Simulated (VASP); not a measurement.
OSZICAR of a VASP run on Pd:

OSZICAR:
```
       N       E                     dE             d eps       ncg     rms          rms(c)
DAV:   1    -0.353681747823E+02   -0.35368E+02   -0.53845E-02  1874   0.111E+00    0.140E+00
DAV:   2    -0.373915580591E+02   -0.20234E+01   -0.10726E+01  1874   0.208E+01    0.108E+01
DAV:   3    -0.355039340699E+02    0.18876E+01   -0.31803E+00  1890   0.149E+01    0.440E+00
DAV:   4    -0.353726705133E+02    0.13126E+00   -0.28259E-01  1498   0.389E+00    0.168E+00
DAV:   5    -0.353594739643E+02    0.13197E-01   -0.32064E-02  1484   0.122E+00    0.813E-01
DAV:   6    -0.353559984828E+02    0.34755E-02   -0.16581E-02  1494   0.670E-01    0.116E-01
DAV:   7    -0.353560784007E+02   -0.79918E-04   -0.41789E-04  1388   0.134E-01    0.925E-02
DAV:   8    -0.353560728954E+02    0.55053E-05   -0.34667E-05  1760   0.367E-02    0.756E-02
DAV:   9    -0.353560573396E+02    0.15556E-04   -0.33709E-05  1470   0.317E-02    0.451E-02
DAV:  10    -0.353560511198E+02    0.62198E-05   -0.93640E-05  1330   0.458E-02    0.171E-02
DAV:  11    -0.353560511790E+02   -0.59273E-07   -0.18833E-05   914   0.230E-02    0.983E-03
DAV:  12    -0.353560510390E+02    0.14009E-06   -0.69871E-07   704   0.444E-03
   1 F= -.35356051E+02 E0= -.35354398E+02  d E =-.495840E-02
```

Task: Which electronic solver shows in the log?

Result: It is blocked Davidson (ALGO = Normal, or the opening steps of other solvers). The INCAR had ALGO = Normal.

Task: Can the final energy be trusted as converged?

Result: Self-consistency was reached. It stopped with EDIFF = 1E-6, NELM = 100 (PBE GGA, plane waves, VASP's PBE PAW potentials (set 64)).

The cell is a thin slab with vacuum, built from Pd (fcc): (111) face.
